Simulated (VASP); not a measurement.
Calculation: LDA (Ceperley-Alder, Perdew-Zunger), VASP's LDA PAW potentials (set 64) (plane waves; VASP).

Input for VASP

### POSCAR
```
Al
1
    0.0000000000     1.9902394283     1.9902394283
    1.9902394283     0.0000000000     1.9902394283
    1.9902394283     1.9902394283     0.0000000000
Al
1
Direct
  0.0000000000   0.0000000000   0.0000000000
```

**KPOINTS**
```
k-points along high-symmetry lines
15
Line-mode
Reciprocal
  0.000000   0.000000   0.000000 ! GAMMA
  0.500000   0.000000   0.500000 ! X

  0.500000   0.000000   0.500000 ! X
  0.625000   0.250000   0.625000 ! U

  0.375000   0.375000   0.750000 ! K
  0.000000   0.000000   0.000000 ! GAMMA

  0.000000   0.000000   0.000000 ! GAMMA
  0.500000   0.500000   0.500000 ! L

  0.500000   0.500000   0.500000 ! L
  0.500000   0.250000   0.750000 ! W

  0.500000   0.250000   0.750000 ! W
  0.500000   0.000000   0.500000 ! X
```

INCAR:
```
NELM=100   ! most electronic steps
ENCUT=520   ! plane-wave cut-off (eV)
ISMEAR=0
LWAVE=.FALSE.
LREAL=.FALSE.   ! projection in real space or not
SIGMA=0.05   ! width (eV)
LCHARG=.FALSE.
EDIFF=1E-7
ALGO=Normal   ! blocked Davidson
LASPH=.TRUE.
LORBIT=11   ! lm-projected
PREC=Accurate
SYSTEM=Al
ICHARG=11   ! fixed density
```

POTCAR, in this order: Al (LDA.64 set). Program: vasp_std. Read from the step before: CHGCAR.

The resulting files:

OSZICAR:
```
       N       E                     dE             d eps       ncg     rms          rms(c)
DAV:   1    -0.171660090364E+01   -0.17166E+01   -0.84885E+02   970   0.316E+02
DAV:   2    -0.381975394943E+01   -0.21032E+01   -0.19142E+01  1150   0.300E+01
DAV:   3    -0.383790910073E+01   -0.18155E-01   -0.18068E-01  1260   0.339E+00
DAV:   4    -0.383795900651E+01   -0.49906E-04   -0.49903E-04  1265   0.171E-01
DAV:   5    -0.383795914088E+01   -0.13437E-06   -0.13341E-06  1260   0.695E-03
DAV:   6    -0.383795914135E+01   -0.47250E-09   -0.10295E-08  1360   0.516E-04
   1 F= -.38379591E+01 E0= -.38370283E+01  d E =-.186162E-02
```

OUTCAR:
```
 val. band max:        7.3846131037   @ k =   0.5000   0.2500   0.7500

 cond. band min:       7.4280485998   @ k =   0.3214   0.3214   0.6429



 k-point     1 :       0.0000    0.0000    0.0000
  band No.  band energies     occupation
      1      -3.1458      2.00000
      2      21.0904      0.00000
      3      21.0904      0.00000
      4      21.0904      0.00000
      5      22.7636      0.00000

 k-point     2 :       0.0357    0.0000    0.0357
  band No.  band energies     occupation
      1      -3.0983      2.00000
      2      20.5705      0.00000
      3      20.5705      0.00000
      4      20.7388      0.00000
      5      22.6504      0.00000

 k-point     3 :       0.0714    0.0000    0.0714
  band No.  band energies     occupation
      1      -2.9557      2.00000
      2      19.6948      0.00000
      3      19.6948      0.00000
      4      19.9554      0.00000
      5      22.3352      0.00000

 k-point     4 :       0.1071    0.0000    0.1071
  band No.  band energies     occupation
      1      -2.7185      2.00000
      2      18.8176      0.00000
      3      18.8176      0.00000
      4      19.0528      0.00000
      5      21.8768      0.00000

 k-point     5 :       0.1429    0.0000    0.1429
  band No.  band energies     occupation
      1      -2.3872      2.00000
      2      17.9959      0.00000
      3      17.9959      0.00000
      4      18.1572      0.00000
      5      21.3363      0.00000

 k-point     6 :       0.1786    0.0000    0.1786
  band No.  band energies     occupation
      1      -1.9623      2.00000
      2      17.2445      0.00000
      3      17.2445      0.00000
      4      17.3149      0.00000
      5      20.3705      0.00000

 k-point     7 :       0.2143    0.0000    0.2143
  band No.  band energies     occupation
      1      -1.4449      2.00000
      2      16.5453      0.00000
      3      16.5689      0.00000
      4      16.5689      0.00000
...
```

The density is held fixed in this step, so its total energy and stress have no physical meaning. Al is a metal: the valence and conduction band edges in OUTCAR are only the highest filled and lowest empty levels at the k-points along these lines, and don't show a gap. The filling is also set from these points alone, so it doesn't give the true Fermi level.

The compound is Al in the fcc structure. It was relaxed first, which changed the volume by -5 %.
